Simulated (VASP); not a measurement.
VASP runs on InSe (space group P6_3/mmc) share one base input (PBE GGA, plane waves, VASP's PBE PAW potentials (set 64)) and change the settings named in each case.

**KPOINTS**
```
Automatic mesh
0
Gamma
5 5 1
0 0 0
```

### INCAR
```
SYSTEM=InSe
PREC=Accurate; ENCUT=300; LREAL=.FALSE.
LASPH=.TRUE.
EDIFF=1E-6; NELM=100; ALGO=Normal
LMAXMIX=4
ISMEAR=-1; SIGMA=0.05
GGA=PE
ISIF=2
LWAVE=.FALSE.; LCHARG=.FALSE.
```

File POSCAR:
```
InSe
1
    4.1160980000     0.0000000000     0.0000000000
   -2.0580490000     3.5646450000     0.0000000000
    0.0000000000     0.0000000000    17.7491230000
In Se
4 4
Direct
  0.3333330000   0.6666670000   0.3303000000
  0.6666670000   0.3333330000   0.6697000000
  0.6666670000   0.3333330000   0.8303000000
  0.3333330000   0.6666670000   0.1697000000
  0.3333330000   0.6666670000   0.5973200000
  0.6666670000   0.3333330000   0.4026800000
  0.6666670000   0.3333330000   0.0973200000
  0.3333330000   0.6666670000   0.9026800000
```

POTCAR, in this order: In_d Se (PBE.64 set). Program: vasp_std.

```json
[
 {"change": "base run", "E(σ→0) (eV/atom)": "-3.5459", "pressure (GPa)": "-0.91", "largest force (eV/Å)": "0.185", "−TS (eV)": "-0.0008"},
 {"change": "GGA removed, POTCAR In_d Se (LDA.64 set)", "E(σ→0) (eV/atom)": "-4.1068", "pressure (GPa)": "(withheld)", "largest force (eV/Å)": "(withheld)", "−TS (eV)": "(withheld)"},
 {"change": "GGA_COMPAT = .FALSE., LNONCOLLINEAR = .TRUE., LSORBIT = .TRUE., MAGMOM = 0.0 0.0 0.0 0.0 0.0 0.0 0.0 0.0 0.0 0.0 0.0 0.0 0.0 0.0 0.0 0.0 0.0 0.0 0.0 0.0 0.0 0.0 0.0 0.0, program vasp_ncl", "E(σ→0) (eV/atom)": "-3.5733", "pressure (GPa)": "(withheld)", "largest force (eV/Å)": "0.185", "−TS (eV)": "(withheld)"},
 {"change": "KPOINTS 4×4×1 Γ-centred mesh", "E(σ→0) (eV/atom)": "-3.5335", "pressure (GPa)": "-0.78", "largest force (eV/Å)": "0.183", "−TS (eV)": "-0.0013"}
]
```

Complete the blanks.

- GGA removed, POTCAR In_d Se (LDA.64 set), pressure (GPa): -4.34
- GGA removed, POTCAR In_d Se (LDA.64 set), largest force (eV/Å): 0.505
- GGA removed, POTCAR In_d Se (LDA.64 set), −TS (eV): -0.0032
- GGA_COMPAT = .FALSE., LNONCOLLINEAR = .TRUE., LSORBIT = .TRUE., MAGMOM = 0.0 0.0 0.0 0.0 0.0 0.0 0.0 0.0 0.0 0.0 0.0 0.0 0.0 0.0 0.0 0.0 0.0 0.0 0.0 0.0 0.0 0.0 0.0 0.0, program vasp_ncl, pressure (GPa): -0.92
- GGA_COMPAT = .FALSE., LNONCOLLINEAR = .TRUE., LSORBIT = .TRUE., MAGMOM = 0.0 0.0 0.0 0.0 0.0 0.0 0.0 0.0 0.0 0.0 0.0 0.0 0.0 0.0 0.0 0.0 0.0 0.0 0.0 0.0 0.0 0.0 0.0 0.0, program vasp_ncl, −TS (eV): -0.0010

Energies of different potentials or functionals have different zeros.  Unless said otherwise, spin-orbit coupling is left out, though it shifts the bands of the heavy elements here. At 300 eV the pressure can carry a Pulay error. The k-mesh is coarse: going from 5×5×1 to 4×4×1 moves the pressure and −TS more than spin-orbit coupling does, so only differences at equal mesh show the effect of the coupling.

Left out are runs that ran out of time, are held back, or changed the cell or the kind of run, fixed moments of cells without a moment, rows past the twelfth, gaps on odd meshes, pressures of charged cells and columns that move by less than the noise.

The structure comes from a computed database's InSe entry (P6_3/mmc). The cell was not relaxed at this level, forces remain on its atoms, its lattice was scaled by up to 2.5 %.
